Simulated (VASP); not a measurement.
These are LDA (Ceperley-Alder, Perdew-Zunger), VASP's LDA PAW potentials (set 64) (plane waves; VASP) values and carry that method's errors.

VASP input:

KPOINTS_OPT:
```
k-points along high-symmetry lines
15
Line-mode
Reciprocal
  0.000000   0.000000   0.000000 ! GAMMA
  0.500000   0.500000   0.000000 ! S

  0.000000   0.000000   0.000000 ! GAMMA
  0.000000   0.000000   0.500000 ! Z

  0.000000   0.000000   0.000000 ! GAMMA
  0.500000   0.000000   0.000000 ! X

  0.000000   0.000000   0.000000 ! GAMMA
  0.000000   0.500000   0.000000 ! Y

  0.000000   0.000000   0.000000 ! GAMMA
  0.500000   0.000000   0.500000 ! U

  0.000000   0.000000   0.000000 ! GAMMA
  0.000000   0.500000   0.500000 ! T

  0.500000   0.500000   0.000000 ! S
  0.500000   0.500000   0.500000 ! R

  0.000000   0.000000   0.500000 ! Z
  0.500000   0.500000   0.500000 ! R
```

**KPOINTS**
```
kpoints
0
G
6 8 8
0 0 0
```

### INCAR
```
# general
SYSTEM   =  Ge
PREC     =  Accurate
ENCUT    =  400
LREAL    =  .FALSE.
LASPH    =  .TRUE.   # aspherical one-centre terms

# electronic loop
EDIFF    =  1E-6   # SCF stop (eV)
NELM     =  100   # most electronic steps
ALGO     =  Normal   # blocked Davidson
LMAXMIX  =  4

# smearing
ISMEAR   =  1   # Methfessel-Paxton
SIGMA    =  0.1

# ions
ISIF     =  2

# output
LWAVE    =  .TRUE.
LCHARG   =  .FALSE.
LORBIT   =  11
```

File POSCAR:
```
Ge
1
    5.6684762046     0.0000000000     0.0000000000
    0.0000000000     4.0165556759     0.0000000000
    0.0000000000     0.0000000000     3.9627451924
Ge
4
Direct
  0.9989916540   0.0000000000   0.0000000000
  0.2510083460   0.0000000000   0.5000000000
  0.4989916540   0.5000000000   0.5000000000
  0.7510083460   0.5000000000   0.0000000000
```

POTCAR, in this order: Ge_d (LDA.64 set). Program: vasp_std.

Output

OUTCAR:
```
 ion  position               nearest neighbor table
   1  0.999  0.000  0.000-   2 2.44   2 2.44   4 2.45   4 2.45
   2  0.251  0.000  0.500-   1 2.44   1 2.44   3 2.45   3 2.45
   3  0.499  0.500  0.500-   4 2.44   4 2.44   2 2.45   2 2.45
   4  0.751  0.500  0.000-   3 2.44   3 2.44   1 2.45   1 2.45
  LATTYP: Found a simple orthorhombic cell.
 ALAT       =     3.9627451924
 B/A-ratio  =     1.0135790925
 C/A-ratio  =     1.4304417593
 Subroutine PRICEL returns following result:
  LATTYP: Found a body centered orthorhombic cell.
 ALAT       =     3.9627451924
 B/A-ratio  =     1.0135790925
 C/A-ratio  =     1.4304417593
 Subroutine GETGRP returns: Found  8 space group operations
The static configuration has the point symmetry C_2v.
 The point group associated with its full space group is D_2h.
The dynamic configuration has the point symmetry C_2v.
 Subroutine INISYM returns: Found  8 space group operations
 Subroutine IBZKPT returns following result:
 Found    100 irreducible k-points:

 Following reciprocal coordinates:
            Coordinates               Weight
  0.000000  0.000000  0.000000      1.000000
...
```

### OSZICAR
```
       N       E                     dE             d eps       ncg     rms          rms(c)
DAV:   1     0.449173818835E+03    0.44917E+03   -0.25573E+04  7418   0.405E+03
DAV:   2     0.538894485775E+02   -0.39528E+03   -0.38947E+03  6600   0.750E+02
DAV:   3    -0.176855737321E+02   -0.71575E+02   -0.70914E+02  7493   0.200E+02
DAV:   4    -0.210501223706E+02   -0.33645E+01   -0.33606E+01  7372   0.526E+01
DAV:   5    -0.211174990199E+02   -0.67377E-01   -0.67331E-01  7828   0.807E+00    0.469E+00
DAV:   6    -0.208864324558E+02    0.23107E+00   -0.11031E-01  7503   0.228E+00    0.269E+00
DAV:   7    -0.207678286016E+02    0.11860E+00   -0.19482E-01  7057   0.245E+00    0.186E-01
DAV:   8    -0.207693726924E+02   -0.15441E-02   -0.13091E-02  7879   0.103E+00    0.856E-02
DAV:   9    -0.207695018543E+02   -0.12916E-03   -0.25815E-04  7831   0.105E-01    0.236E-02
DAV:  10    -0.207694950705E+02    0.67838E-05   -0.19460E-05  8302   0.554E-02    0.122E-02
DAV:  11    -0.207694949908E+02    0.79717E-07   -0.39583E-06  5809   0.205E-02
   1 F= -.20769495E+02 E0= -.20769434E+02  d E =-.183375E-03
       N       E                     dE             ncg
       N       E                     dE             ncg
```

**OUTCAR**
```
------------------------ aborting loop because EDIFF is reached ----------------------------------------
  FORCE on cell =-STRESS in cart. coord.  units (eV):
  Direction    XX          YY          ZZ          XY          YZ          ZX
  --------------------------------------------------------------------------------------
  Total       -0.8463243     -1.0002169     -0.1600676      0.0000000      0.0000000      0.0000000
  in kB      -15.0290365    -17.7618627     -2.8424819      0.0000000      0.0000000      0.0000000
  external PRESSURE =     -11.8777937 kB  Pullay stress =       0.0000000 kB
  volume of cell :       90.22
      direct lattice vectors                 reciprocal lattice vectors
     5.668476205  0.000000000  0.000000000     0.176414254  0.000000000  0.000000000
     0.000000000  4.016555676  0.000000000     0.000000000  0.248969535  0.000000000
     0.000000000  0.000000000  3.962745192     0.000000000  0.000000000  0.252350316
 POSITION                                       TOTAL-FORCE (eV/Angst)
 -----------------------------------------------------------------------------------
      5.66276      0.00000      0.00000        -0.002955      0.000000      0.000000
      1.42283      0.00000      1.98137         0.002955      0.000000     -0.000000
      2.82852      2.00828      1.98137        -0.002955     -0.000000      0.000000
      4.25707      2.00828      0.00000         0.002955     -0.000000     -0.000000
 -----------------------------------------------------------------------------------
    total drift:                                0.000000      0.000000      0.000000
  FREE ENERGIE OF THE ION-ELECTRON SYSTEM (eV)
  ---------------------------------------------------
  free  energy   TOTEN  =       -20.7694949908 eV

  energy  without entropy=      -20.7693116156  energy(sigma->0) =      -20.76943387

 total charge

# of ion       s       p       d       tot
------------------------------------------
    1        1.141   1.267  10.023  12.431
    2        1.141   1.267  10.023  12.431
    3        1.141   1.267  10.023  12.431
    4        1.141   1.267  10.023  12.431
--------------------------------------------------
tot          4.566   5.067  40.092  49.724
```
(Selected blocks of OUTCAR.)

The compound is Ge in the diamond structure. This cell is a film held at an in-plane strain of +1 % and +1 %.
